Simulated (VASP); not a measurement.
# Si (Fd-3m) in VASP: single point with r2SCAN+rVV10

Aim: the single point of Si with r2SCAN+rVV10.

Everything below comes from runs of VASP 6.6.1. Logs are shortened: lines on timing, memory, paths and dates and some standing lists are left out, and cuts for length are marked.

### 1 The cell of the first run

The structure is cubic, space group Fd-3m (No. 227). The conventional cell has a = 5.435 Å, b = 5.435 Å, c = 5.435 Å, α = 90.00°, β = 90.00°, γ = 90.00°. Within 3.1 Å of Si (site symmetry -43m) lie 4 Si at 2.35 Å.

### 2 Single point, r2SCAN+rVV10

POSCAR

```
Si
1.0
    0.0000000000      2.7176467004      2.7176467004
    2.7176467004      0.0000000000      2.7176467004
    2.7176467004      2.7176467004      0.0000000000
Si
2
Direct
    0.0000000000      0.0000000000      0.0000000000
    0.2500000000      0.2500000000      0.2500000000
```

INCAR.step1

```
  ALGO = Normal
  EDIFF = 1E-5
  ENCUT = 550
  GGA = PE
  GGA_COMPAT = F
  ISMEAR = 0
  LASPH = T
  LCHARG = F
  LREAL = F
  LWAVE = T
  NBANDS = 11
  NELM = 120
  PREC = Accurate
  SIGMA = 0.02
```

INCAR.step2

```
  ALGO = Normal
  BPARAM = 11.95
  CPARAM = 0.0093
  EDIFF = 1E-6
  ENCUT = 550
  GGA_COMPAT = F
  ISIF = 2
  ISMEAR = 0
  ISTART = 1
  IVDW_NL = 2
  LASPH = T
  LCHARG = F
  LMIXTAU = T
  LREAL = F
  LUSE_VDW = T
  LWAVE = F
  METAGGA = R2SCAN
  NBANDS = 11
  NELM = 120
  PREC = Accurate
  SIGMA = 0.02
```

KPOINTS

```
k-points
0
Gamma
  10 10 10
```

Potentials or basis: VASP PAW PBE potentials, release 64 (Si).

Run with:

```bash
$ cat potpaw_PBE.64/Si/POTCAR > POTCAR
$ cp INCAR.step1 INCAR
$ mpirun -np 1 vasp_std > vasp.out
$ cp INCAR.step2 INCAR
$ mpirun -np 1 vasp_std > vasp.out
```

OUTCAR:

```text
BPARAM = 11.95
   EDIFF = 1E-6
   ENCUT = 550
   ISIF = 2
   ISMEAR = 0
   ISTART = 1
   IVDW_NL = 2
   LASPH = T
   LREAL = F
   METAGGA = R2SCAN
   NELM = 120
   PREC = Accurate

 ion  position               nearest neighbor table
   1  0.000  0.000  0.000-   2 2.35   2 2.35   2 2.35   2 2.35
   2  0.250  0.250  0.250-   1 2.35   1 2.35   1 2.35   1 2.35

  LATTYP: Found a face centered cubic cell.
 ALAT       =     5.4352934008

  Lattice vectors:

 A1 = (   0.0000000000,   2.7176467004,   2.7176467004)
 A2 = (   2.7176467004,   0.0000000000,   2.7176467004)
 A3 = (   2.7176467004,   2.7176467004,   0.0000000000)

Analysis of symmetry for initial positions (statically):
=====================================================================
 Subroutine PRICEL returns:
 Original cell was already a primitive cell.

 Routine SETGRP: Setting up the symmetry group for a
 face centered cubic supercell.

 Subroutine GETGRP returns: Found 48 space group operations
 (whereof 24 operations were pure point group operations)
 out of a pool of 48 trial point group operations.

The static configuration has the point symmetry T_d .
 The point group associated with its full space group is O_h .

Analysis of symmetry for dynamics (positions and initial velocities):
=====================================================================
 Subroutine PRICEL returns:
 Original cell was already a primitive cell.

 Routine SETGRP: Setting up the symmetry group for a
 face centered cubic supercell.

 Subroutine GETGRP returns: Found 48 space group operations
 (whereof 24 operations were pure point group operations)
 out of a pool of 48 trial point group operations.

The dynamic configuration has the point symmetry T_d .
 The point group associated with its full space group is O_h .

 Subroutine INISYM returns: Found 48 space group operations
 (whereof 24 operations are pure point group operations),
 and found     1 'primitive' translations

----------------------------------------------------------------------------------------

                                     Primitive cell

  volume of cell :      40.1429

  direct lattice vectors                    reciprocal lattice vectors
     0.000000000  2.717646700  2.717646700    -0.183982708  0.183982708  0.183982708
     2.717646700  0.000000000  2.717646700     0.183982708 -0.183982708  0.183982708
     2.717646700  2.717646700  0.000000000     0.183982708  0.183982708 -0.183982708

  length of vectors
     3.843332821  3.843332821  3.843332821     0.318667398  0.318667398  0.318667398

  position of ions in fractional coordinates (direct lattice)
     0.000000000  0.000000000  0.000000000
     0.250000000  0.250000000  0.250000000

  ion indices of the primitive-cell ions
   primitive index   ion index
                 1           1
                 2           2

----------------------------------------------------------------------------------------

 KPOINTS: k-points

Automatic generation of k-mesh.
 Grid dimensions read from file:
 generate k-points for:   10   10   10

 Generating k-lattice:

  Cartesian coordinates                     Fractional coordinates (reciprocal lattice)
    -0.018398271  0.018398271  0.018398271     0.100000000  0.000000000  0.000000000
     0.018398271 -0.018398271  0.018398271     0.000000000  0.100000000  0.000000000
     0.018398271  0.018398271 -0.018398271     0.000000000  0.000000000  0.100000000

  Length of vectors
     0.031866740  0.031866740  0.031866740

  Shift w.r.t. Gamma in fractional coordinates (k-lattice)
     0.000000000  0.000000000  0.000000000

 Subroutine IBZKPT returns following result:
 ===========================================

 Found     47 irreducible k-points:

 Following reciprocal coordinates:
            Coordinates               Weight
  0.000000  0.000000  0.000000      1.000000
  0.100000  0.000000  0.000000      8.000000
  0.200000  0.000000  0.000000      8.000000
  0.300000  0.000000  0.000000      8.000000
  0.400000  0.000000  0.000000      8.000000
  0.500000  0.000000  0.000000      4.000000
[... 16 lines left out ...]
  0.300000  0.300000  0.000000      6.000000
  0.400000  0.300000  0.000000     24.000000
 [... further k-points ...]
   k-points           NKPTS =     47   k-points in BZ     NKDIM =     47   number of bands    NBANDS=     11
   number of dos      NEDOS =    301   number of ions     NIONS =      2
   total plane-waves  NPLWV =  27000
   dimension x,y,z NGX =    30 NGY =   30 NGZ =   30
   dimension x,y,z NGXF=    60 NGYF=   60 NGZF=   60
   ions per type =               2
   NGX,Y,Z   is equivalent  to a cutoff of  12.98, 12.98, 12.98 a.u.
   NGXF,Y,Z  is equivalent  to a cutoff of  25.95, 25.95, 25.95 a.u.
 SYSTEM =  unknown system
   PREC   = accura    normal or accurate (medium, high low for compatibility)
   ISTART =      1    job   : 0-new  1-cont  2-samecut
   ICHARG =      0    charge: 1-file 2-atom 10-const
   ISPIN  =      1    spin polarized calculation?
   LNONCOLLINEAR =      F non collinear calculations
   LSORBIT =      F    spin-orbit coupling
   LASPH  =      T    aspherical Exc in radial PAW
   ENCUT  =  550.0 eV  40.42 Ry    6.36 a.u.   7.35  7.35  7.35*2*pi/ulx,y,z
   NELM   =    120;   NELMIN=  2; NELMDL=  0     # of ELM steps
   EDIFF  = 0.1E-05   stopping-criterion for ELM
   LREAL  =      F    real-space projection
[... 7 lines left out ...]
   TEBEG  =    0.0;   TEEND  =   0.0 temperature during run
   PSTRESS=    0.0 pullay stress
   NELECT =       8.0000    total number of electrons
   NUPDOWN=      -1.0000    fix difference up-down
   EMIN   =  10.00;   EMAX   =-10.00  energy-range for DOS
   EFERMI =   0.00;   METHOD = LEGACY
   ISMEAR =     0;   SIGMA  =   0.02  broadening in eV -4-tet -1-fermi 0-gaus
   EFERMI_NEDOS =   21; number of points for ismear=-14 and -15
   IALGO  =     38    algorithm
   IMIX   =      4    mixing-type and parameters
     AMIX     =   0.40;   BMIX     =  1.00
     AMIX_MAG =   1.60;   BMIX_MAG =  1.00
  volume/ion in A,a.u.               =      20.07       135.45
  Fermi-wavevector in a.u.,A,eV,Ry     =   0.956244  1.807038 12.441190  0.914402
  Thomas-Fermi vector in A             =   2.085154
   LORBIT       =      0    0 simple, 1 ext, 2 COOP (PROOUT), +10 PAW based schemes
   METAGGA = R2SCAN    functional components
   LHFCALC =     F    Hartree Fock is set to
   AEXX    =    0.0000 exact exchange contribution
   IVDW_NL    =     2    kernel type
   BPARAM     =11.9500
   IVDW    =     0    specifies the selected vdW correction
   LEPSILON=     F    determine dielectric tensor
   LRPA    =     F    only Hartree local field effects (RPA)
 non-spin polarized calculation
 Gauss-broadening in eV      SIGMA  =   0.02
  energy-cutoff  :      550.00
  volume of cell :       40.14
 maximum number of plane-waves:      1243
 NGX is ok and might be reduce to    30
   NGX = 15   NGY = 15   NGZ = 15

 number of electron       8.0000001 magnetization

 Free energy of the ion-electron system (eV)
  ---------------------------------------------------
  ext. energy  EPLUGINS =         0.00000000
  ---------------------------------------------------
  free energy    TOTEN  =       -17.40380528 eV

  energy without entropy =      -17.40380528  energy(sigma->0) =      -17.40380528

 E-fermi :   5.8346     XC(G=0):  -9.8834

 val. band max:        5.7111972448   @ k =   0.0000   0.0000   0.0000
 cond. band min:       6.4608520075   @ k =   0.4000   0.4000   0.0000
 fundamental gap:      0.7496547628
 Fermi energy:         5.8346030978

 k-point     1 :       0.0000    0.0000    0.0000
  band No.  band energies     occupation
      1      -6.8078      2.00000
      2       5.7112      2.00000
      3       5.7112      2.00000
      4       5.7112      2.00000
      5       8.4598      0.00000
      6       8.4598      0.00000
      7       8.4598      0.00000
      8       9.6621      0.00000
      9      13.8302      0.00000
     10      13.8302      0.00000
     11      14.3143      0.00000

 k-point     2 :       0.1000    0.0000    0.0000
  band No.  band energies     occupation
      1      -6.6701      2.00000
      2       4.5425      2.00000
      3       5.5017      2.00000
      4       5.5017      2.00000
      5       8.5474      0.00000
      6       8.7691      0.00000
      7       8.7691      0.00000
      8      10.5400      0.00000
      9      13.4721      0.00000
     10      13.4721      0.00000
     11      14.8598      0.00000

 k-point     3 :       0.2000    0.0000    0.0000
  band No.  band energies     occupation
      1      -6.2635      2.00000
      2       2.6004      2.00000
      3       5.0983      2.00000
      4       5.0983      2.00000
      5       8.2395      0.00000
      6       9.3080      0.00000
      7       9.3080      0.00000
      8      12.3388      0.00000
      9      13.1598      0.00000
     10      13.1598      0.00000
     11      15.5061      0.00000

 k-point     4 :       0.3000    0.0000    0.0000
  band No.  band energies     occupation
      1      -5.6161      2.00000
      2       0.7263      2.00000
      3       4.7423      2.00000
      4       4.7423      2.00000
      5       7.8875      0.00000
      6       9.4882      0.00000
      7       9.4882      0.00000
      8      13.7496      0.00000
      9      13.7496      0.00000
     10      13.9400      0.00000
     11      15.2788      0.00000
[... 239 lines left out ...]
 k-point    22 :      -0.2000    0.2000    0.0000
  band No.  band energies     occupation
      1      -5.3887      2.00000
      2       1.0714      2.00000
      3       2.5788      2.00000
      4       4.8140      2.00000
      5       8.8961      0.00000
      6       9.9808      0.00000
      7      10.3562      0.00000
      8      11.9211      0.00000
      9      12.1876      0.00000
     10      17.1519      0.00000
     11      17.2369      0.00000

 k-point    23 :       0.3000    0.3000    0.0000
  band No.  band energies     occupation
      1      -5.1774      2.00000
      2       1.1482      2.00000
      3       3.3579      2.00000
      4       3.3579      2.00000
      5       6.7455      0.00000
      6       8.3774      0.00000
      7      12.8113      0.00000
      8      12.8113      0.00000
      9      15.5852      0.00000
     10      15.6755      0.00000
     11      18.9607      0.00000

 k-point    24 :       0.4000    0.3000    0.0000
  band No.  band energies     occupation
      1      -4.5321      2.00000
      2       0.0849      2.00000
      3       2.7143      2.00000
      4       3.1410      2.00000
      5       6.9422      0.00000
      6       8.1957      0.00000
      7      13.1631      0.00000
      8      13.2478      0.00000
      9      16.7653      0.00000
     10      17.2978      0.00000
     11      18.6394      0.00000

 [... further k-points ...]

------------------------ aborting loop because EDIFF is reached ----------------------------------------

  FORCE on cell =-STRESS in cart. coord.  units (eV):
  Direction    XX          YY          ZZ          XY          YZ          ZX
  --------------------------------------------------------------------------------------
  -------------------------------------------------------------------------------------
  Total       -0.0521449     -0.0521449     -0.0521449      0.0000000      0.0000000     -0.0000000
  in kB       -2.0811983     -2.0811983     -2.0811983      0.0000000      0.0000000     -0.0000000
  external PRESSURE =      -2.0811983 kB  Pullay stress =       0.0000000 kB

 VOLUME and BASIS-vectors are now :
 -----------------------------------------------------------------------------
  energy-cutoff  :      550.00
  volume of cell :       40.14
      direct lattice vectors                 reciprocal lattice vectors
     0.000000000  2.717646700  2.717646700    -0.183982708  0.183982708  0.183982708
     2.717646700  0.000000000  2.717646700     0.183982708 -0.183982708  0.183982708
     2.717646700  2.717646700  0.000000000     0.183982708  0.183982708 -0.183982708

 POSITION                                       TOTAL-FORCE (eV/Angst)
 -----------------------------------------------------------------------------------
      0.00000      0.00000      0.00000        -0.000000     -0.000000     -0.000000
      1.35882      1.35882      1.35882         0.000000      0.000000      0.000000
 -----------------------------------------------------------------------------------
    total drift:                               -0.000000     -0.000000     -0.000000

  FREE ENERGIE OF THE ION-ELECTRON SYSTEM (eV)
  ---------------------------------------------------
  free  energy   TOTEN  =       -17.4038052836 eV

  energy  without entropy=      -17.4038052836  energy(sigma->0) =      -17.40380528
```

It took 2 min on 1 thread of Intel Xeon 8481C, shared host; peak memory 0.28 GiB.

Results:

| Property | Result |
| --- | --- |
| Free energy | -17.4038 eV |
| Pressure | -0.2 GPa |
| Band gap on the k mesh | 0.75 eV (least direct gap 2.75 eV) |

Caveat: the PAW data sets were made with another functional, which shifts forces and pressure a little. A k mesh can miss the band edges.
